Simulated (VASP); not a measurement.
# LaP in VASP: single point with HSE06

Aim: the single point of LaP with HSE06.

Program: VASP 6.6.1. These are calculated values, not measurements. Logs are shortened: lines on timing, memory, paths and dates and some standing lists are left out, and cuts for length are marked.

**1. The cell of the first run**

The cell holds a slab with vacuum, 6 atoms: a = 4.260 Å, b = 4.260 Å, c = 35.000 Å, α = 90.00°, β = 90.00°, γ = 90.00°.

**2. Single point, HSE06**

POSCAR

```
LaP
1.0
    4.2603183566      0.0000000000      0.0000000000
    0.0000000000      4.2603183566      0.0000000000
    0.0000000000      0.0000000000     35.0000000000
La P
3 3
Direct
    0.0000000000      0.0000000000      0.4170579002
    0.5000000000      0.5000000000      0.5000000000
    0.0000000000      0.0000000000      0.5829420998
    0.5000000000      0.5000000000      0.4160634225
    0.0000000000      0.0000000000      0.5000000000
    0.5000000000      0.5000000000      0.5839365775
```

INCAR.step1

```
SYSTEM = LaP
ALGO = Normal
DIPOL = 0.5 0.5 0.500
EDIFF = 1E-5
ENCUT = 520
GGA = PE
IDIPOL = 3
ISIF = 2
ISMEAR = -1
LASPH = .True.
LCHARG = .False.
LDIPOL = .True.
LREAL = .False.
LUSENCCL = .False.
LWAVE = .True.
NBANDS = 33
NELM = 60
PREC = Accurate
SIGMA = 0.03
```

INCAR.step2

```
SYSTEM = LaP
ALGO = Normal
DIPOL = 0.5 0.5 0.500
EDIFF = 1E-7
ENCUT = 520
GGA = PE
HFSCREEN = 0.2079
IDIPOL = 3
ISIF = 2
ISMEAR = -1
ISTART = 1
LASPH = .True.
LCHARG = .False.
LDIPOL = .True.
LHFCALC = .True.
LREAL = .False.
LUSENCCL = .False.
LWAVE = .False.
NBANDS = 33
NELM = 60
PREC = Accurate
PRECFOCK = Fast
SIGMA = 0.03
```

KPOINTS

```
k-points
0
Gamma
  2 2 1
  0 0 0
```

Potentials or basis: VASP PAW PBE potentials, release 64 (La, P).

Run with:

```sh
$ cat potpaw_PBE.64/La/POTCAR potpaw_PBE.64/P/POTCAR > POTCAR
$ cp INCAR.step1 INCAR
$ mpirun -np 1 vasp_std > vasp.out
$ cp INCAR.step2 INCAR
$ mpirun -np 1 vasp_std > vasp.out
```

OUTCAR:

```text
SYSTEM = LaP
   EDIFF = 1E-7
   ENCUT = 520
   GGA = PE
   HFSCREEN = 0.2079
   ISIF = 2
   ISMEAR = -1
   ISTART = 1
   LASPH = .True.
   LHFCALC = .True.
   LREAL = .False.
   NELM = 60
   PREC = Accurate
   PRECFOCK = Fast

 ion  position               nearest neighbor table
   1  0.000  0.000  0.417-   5 2.90   4 3.01   4 3.01   4 3.01   4 3.01
   2  0.500  0.500  0.500-   4 2.94   6 2.94   5 3.01   5 3.01   5 3.01   5 3.01
   3  0.000  0.000  0.583-   5 2.90   6 3.01   6 3.01   6 3.01   6 3.01
   4  0.500  0.500  0.416-   2 2.94   1 3.01   1 3.01   1 3.01   1 3.01
   5  0.000  0.000  0.500-   1 2.90   3 2.90   2 3.01   2 3.01   2 3.01   2 3.01
   6  0.500  0.500  0.584-   2 2.94   3 3.01   3 3.01   3 3.01   3 3.01

  LATTYP: Found a simple tetragonal cell.
 ALAT       =     4.2603183566
 C/A-ratio  =     8.2153484952

  Lattice vectors:

 A1 = (   4.2603183566,   0.0000000000,   0.0000000000)
 A2 = (   0.0000000000,   4.2603183566,   0.0000000000)
 A3 = (   0.0000000000,   0.0000000000,  35.0000000000)

Analysis of symmetry for initial positions (statically):
=====================================================================
 Subroutine PRICEL returns:
 Original cell was already a primitive cell.

 Routine SETGRP: Setting up the symmetry group for a
 simple tetragonal supercell.

 Subroutine GETGRP returns: Found 16 space group operations
 (whereof 16 operations were pure point group operations)
 out of a pool of 16 trial point group operations.

The static configuration has the point symmetry D_4h.

Analysis of symmetry for dynamics (positions and initial velocities):
=====================================================================
 Subroutine PRICEL returns:
 Original cell was already a primitive cell.

 Routine SETGRP: Setting up the symmetry group for a
 simple tetragonal supercell.

 Subroutine GETGRP returns: Found 16 space group operations
 (whereof 16 operations were pure point group operations)
 out of a pool of 16 trial point group operations.

The dynamic configuration has the point symmetry D_4h.

 Subroutine INISYM returns: Found 16 space group operations
 (whereof 16 operations are pure point group operations),
 and found     1 'primitive' translations

----------------------------------------------------------------------------------------

                                     Primitive cell

  volume of cell :     635.2609

  direct lattice vectors                    reciprocal lattice vectors
     4.260318357  0.000000000  0.000000000     0.234724243  0.000000000  0.000000000
     0.000000000  4.260318357  0.000000000     0.000000000  0.234724243  0.000000000
     0.000000000  0.000000000 35.000000000     0.000000000  0.000000000  0.028571429

  length of vectors
     4.260318357  4.260318357 35.000000000     0.234724243  0.234724243  0.028571429

  position of ions in fractional coordinates (direct lattice)
     0.000000000  0.000000000  0.417057900
     0.500000000  0.500000000  0.500000000
     0.000000000  0.000000000  0.582942100
     0.500000000  0.500000000  0.416063423
     0.000000000  0.000000000  0.500000000
     0.500000000  0.500000000  0.583936577

  ion indices of the primitive-cell ions
   primitive index   ion index
                 1           1
                 2           2
                 3           3
                 4           4
                 5           5
                 6           6

----------------------------------------------------------------------------------------

 KPOINTS: k-points

Automatic generation of k-mesh.
 Grid dimensions read from file:
 generate k-points for:    2    2    1

 Generating k-lattice:

  Cartesian coordinates                     Fractional coordinates (reciprocal lattice)
     0.117362121  0.000000000  0.000000000     0.500000000  0.000000000  0.000000000
     0.000000000  0.117362121  0.000000000     0.000000000  0.500000000  0.000000000
     0.000000000  0.000000000  0.028571429     0.000000000  0.000000000  1.000000000

  Length of vectors
     0.117362121  0.117362121  0.028571429

  Shift w.r.t. Gamma in fractional coordinates (k-lattice)
     0.000000000  0.000000000  0.000000000

 Subroutine IBZKPT returns following result:
 ===========================================

 Found      3 irreducible k-points:

 Following reciprocal coordinates:
            Coordinates               Weight
  0.000000  0.000000  0.000000      1.000000
  0.500000  0.000000  0.000000      2.000000
  0.500000  0.500000  0.000000      1.000000
   k-points           NKPTS =      3   k-points in BZ     NKDIM =      4   number of bands    NBANDS=     33
   number of dos      NEDOS =    301   number of ions     NIONS =      6
   total plane-waves  NPLWV = 276480
   dimension x,y,z NGX =    32 NGY =   32 NGZ =  270
   dimension x,y,z NGXF=    64 NGYF=   64 NGZF=  540
   ions per type =               3   3
   NGX,Y,Z   is equivalent  to a cutoff of  12.49, 12.49, 12.82 a.u.
   NGXF,Y,Z  is equivalent  to a cutoff of  24.97, 24.97, 25.65 a.u.
 SYSTEM =  LaP
   PREC   = accura    normal or accurate (medium, high low for compatibility)
   ISTART =      1    job   : 0-new  1-cont  2-samecut
   ICHARG =      0    charge: 1-file 2-atom 10-const
   ISPIN  =      1    spin polarized calculation?
   LNONCOLLINEAR =      F non collinear calculations
   LSORBIT =      F    spin-orbit coupling
   LASPH  =      T    aspherical Exc in radial PAW
   ENCUT  =  520.0 eV  38.22 Ry    6.18 a.u.   7.92  7.92 65.08*2*pi/ulx,y,z
   NELM   =     60;   NELMIN=  2; NELMDL=  0     # of ELM steps
   EDIFF  = 0.1E-06   stopping-criterion for ELM
   LREAL  =      F    real-space projection
   EDIFFG = 0.1E-05   stopping-criterion for IOM
   NSW    =      0    number of steps for IOM
   IBRION =     -1    ionic relax: 0-MD 1-quasi-New 2-CG
   NFREE  =      0    steps in history (QN), initial steepest desc. (CG)
   ISIF   =      2    stress and relaxation
   ISYM   =      3    0-nonsym 1-usesym 2-fastsym
   POTIM  = 0.5000    time-step for ionic-motion
   TEBEG  =    0.0;   TEEND  =   0.0 temperature during run
   PSTRESS=    0.0 pullay stress
   NELECT =      48.0000    total number of electrons
   NUPDOWN=      -1.0000    fix difference up-down
   EMIN   =  10.00;   EMAX   =-10.00  energy-range for DOS
   EFERMI =   0.00;   METHOD = LEGACY
   ISMEAR =    -1;   SIGMA  =   0.03  broadening in eV -4-tet -1-fermi 0-gaus
   EFERMI_NEDOS =   21; number of points for ismear=-14 and -15
   IALGO  =     38    algorithm
   IMIX   =      1    mixing-type and parameters
     AMIX     =   0.40;   BMIX     =  1.00
     AMIX_MAG =   1.60;   BMIX_MAG =  1.00
  volume/ion in A,a.u.               =     105.88       714.49
  Fermi-wavevector in a.u.,A,eV,Ry     =   0.692104  1.307886  6.517294  0.479008
  Thomas-Fermi vector in A             =   1.773942
   LORBIT       =      0    0 simple, 1 ext, 2 COOP (PROOUT), +10 PAW based schemes
   GGA     = PE    functional components
   LHFCALC =     T    Hartree Fock is set to
   PRECFOCK=fast      Normal, Fast or Accurate (Low or Medium for compatibility)
   ENCUT4O =  -1.0   cutoff for four orbital integrals eV
   NKREDX  =     1    reduce k-point grid by
   NKREDY  =     1    reduce k-point grid by
   NKREDZ  =     1    reduce k-point grid by
   AEXX    =    0.2500 exact exchange contribution
   HFSCREEN=    0.2079 screening length (either q_TF or 0.3 A-1)
   HFSCREENC=   0.2079 screening length for correlation (either q_TF or 0.3 A-1)
   ENCUTFOCK=  -1.0 apply spherical cutoff to Coloumb kernel
   IVDW    =     0    specifies the selected vdW correction
   LEPSILON=     F    determine dielectric tensor
   LRPA    =     F    only Hartree local field effects (RPA)
 non-spin polarized calculation
  energy-cutoff  :      520.00
  volume of cell :      635.26
 maximum number of plane-waves:     17168
 NGX is ok and might be reduce to    32
  NGX = 18; NGY = 18; NGZ =150

 number of electron      47.9999993 magnetization

 dipolmoment           0.000000      0.000000     -0.000002 electrons x Angstroem

 Free energy of the ion-electron system (eV)
  ---------------------------------------------------
  ext. energy  EPLUGINS =         0.00000000
  ---------------------------------------------------
  free energy    TOTEN  =       -42.33054845 eV

  energy without entropy =      -42.32916155  energy(sigma->0) =      -42.32985500

 E-fermi :  -1.0465     XC(G=0):  -2.4182

 val. band max:       -1.2196513262   @ k =   0.0000   0.0000   0.0000
 cond. band min:      -0.8986855228   @ k =   0.0000   0.0000   0.0000
 fundamental gap:      0.3209658033
 Fermi energy:        -1.0465282492

 k-point     1 :       0.0000    0.0000    0.0000
  band No.  band energies     occupation
      1     -36.1205      2.00000
      2     -36.1187      2.00000
      3     -35.5227      2.00000
      4     -18.9364      2.00000
      5     -18.9150      2.00000
      6     -18.5940      2.00000
      7     -18.5940      2.00000
      8     -18.5755      2.00000
      9     -18.5755      2.00000
     10     -18.1961      2.00000
     11     -18.0905      2.00000
     12     -18.0905      2.00000
     13     -11.3936      2.00000
     14     -11.0073      2.00000
     15     -10.7903      2.00000
     16      -3.1635      2.00000
     17      -2.8559      2.00000
     18      -1.8711      2.00000
     19      -1.8055      2.00000
     20      -1.8055      2.00000
     21      -1.4806      2.00000
     22      -1.4806      2.00000
     23      -1.2197      1.99378
     24      -1.2197      1.99378
     25      -0.8987      0.01438
     26      -0.2636      0.00000
     27       0.6587      0.00000
     28       1.0313      0.00000
     29       1.4509      0.00000
     30       1.4509      0.00000
     31       1.8303      0.00000
     32       1.8540      0.00000
     33       2.2249      0.00000

 k-point     2 :       0.5000    0.0000    0.0000
  band No.  band energies     occupation
      1     -36.1011      2.00000
      2     -36.1008      2.00000
      3     -35.5055      2.00000
      4     -19.0622      2.00000
      5     -19.0381      2.00000
      6     -18.9861      2.00000
      7     -18.8325      2.00000
      8     -18.5174      2.00000
      9     -18.5152      2.00000
     10     -18.3772      2.00000
     11     -18.1311      2.00000
     12     -18.0441      2.00000
     13     -10.3068      2.00000
     14     -10.0705      2.00000
     15      -9.7659      2.00000
     16      -4.5979      2.00000
     17      -4.4685      2.00000
     18      -4.0794      2.00000
     19      -3.3927      2.00000
     20      -3.1766      2.00000
     21      -3.0686      2.00000
     22      -3.0498      2.00000
     23      -2.8289      2.00000
     24      -2.3519      2.00000
     25       1.8867      0.00000
     26       2.0469      0.00000
     27       2.3436      0.00000
     28       2.4416      0.00000
     29       2.8302      0.00000
     30       2.8403      0.00000
     31       2.8645      0.00000
     32       3.1380      0.00000
     33       3.1581      0.00000

 k-point     3 :       0.5000    0.5000    0.0000
  band No.  band energies     occupation
      1     -36.0840      2.00000
      2     -36.0837      2.00000
      3     -35.4873      2.00000
      4     -18.8837      2.00000
      5     -18.8837      2.00000
      6     -18.8485      2.00000
      7     -18.8433      2.00000
      8     -18.8433      2.00000
      9     -18.8026      2.00000
     10     -18.3521      2.00000
     11     -18.3521      2.00000
     12     -18.2003      2.00000
     13     -11.1081      2.00000
     14     -10.8700      2.00000
     15     -10.5659      2.00000
     16      -2.7908      2.00000
     17      -2.7023      2.00000
     18      -2.7023      2.00000
     19      -2.3801      2.00000
     20      -2.3801      2.00000
     21      -2.3591      2.00000
     22      -1.7556      2.00000
     23      -1.7556      2.00000
     24      -1.2546      1.99806
     25      -0.3239      0.00000
     26      -0.3239      0.00000
     27       1.4437      0.00000
     28       1.4437      0.00000
     29       2.5793      0.00000
     30       3.0046      0.00000
     31       3.0046      0.00000
     32       3.3482      0.00000
     33       3.6193      0.00000

------------------------ aborting loop because EDIFF is reached ----------------------------------------

 vacuum level on the upper side and lower side of the slab       (xc-potential included)         0.003         0.003

  FORCE on cell =-STRESS in cart. coord.  units (eV):
  Direction    XX          YY          ZZ          XY          YZ          ZX
  --------------------------------------------------------------------------------------
  -------------------------------------------------------------------------------------
  Total        1.3215498      1.3215498      0.3829078      0.0000000     -0.0000000      0.0000000
  in kB        3.3330510      3.3330510      0.9657231      0.0000000     -0.0000000      0.0000000
  external PRESSURE =       2.5439417 kB  Pullay stress =       0.0000000 kB

 VOLUME and BASIS-vectors are now :
 -----------------------------------------------------------------------------
  energy-cutoff  :      520.00
  volume of cell :      635.26
      direct lattice vectors                 reciprocal lattice vectors
     4.260318357  0.000000000  0.000000000     0.234724243  0.000000000  0.000000000
     0.000000000  4.260318357  0.000000000     0.000000000  0.234724243  0.000000000
     0.000000000  0.000000000 35.000000000     0.000000000  0.000000000  0.028571429

 POSITION                                       TOTAL-FORCE (eV/Angst)
 -----------------------------------------------------------------------------------
      0.00000      0.00000     14.59703        -0.000000      0.000000     -0.264132
      2.13016      2.13016     17.50000        -0.000000     -0.000000      0.000000
      0.00000      0.00000     20.40297         0.000000      0.000000      0.264132
      2.13016      2.13016     14.56222        -0.000000     -0.000000      0.185447
      0.00000      0.00000     17.50000        -0.000000     -0.000000      0.000000
      2.13016      2.13016     20.43778        -0.000000     -0.000000     -0.185447
 -----------------------------------------------------------------------------------
    total drift:                                0.000002     -0.000004     -0.000004

  FREE ENERGIE OF THE ION-ELECTRON SYSTEM (eV)
  ---------------------------------------------------
  free  energy   TOTEN  =       -42.3305484481 eV

  energy  without entropy=      -42.3291615518  energy(sigma->0) =      -42.32985500

 vacuum level on the upper side and lower side of the slab         2.677         2.677
```

It took 2.9 min on 1 × NVIDIA H100 80GB with 1 thread of AMD EPYC 7R13 (Zen 3), shared host; peak memory 1.5 GiB.

Results:

```
Free energy            : -42.3305 eV
Largest force          : 0.264 eV/Å
Band gap on the k mesh : 0.32 eV
```

Forces on the atoms (eV/Å):
```
La   0.000  0.000 -0.264
La   0.000  0.000  0.000
La   0.000  0.000  0.264
P    0.000  0.000  0.185
P    0.000  0.000  0.000
P    0.000  0.000 -0.185
```

Caveat: the k points lie up to 0.74 Å⁻¹ apart; the PAW data sets were made with another functional, which shifts forces and pressure a little; spin-orbit coupling is left out, which moves the levels of the heavy elements.
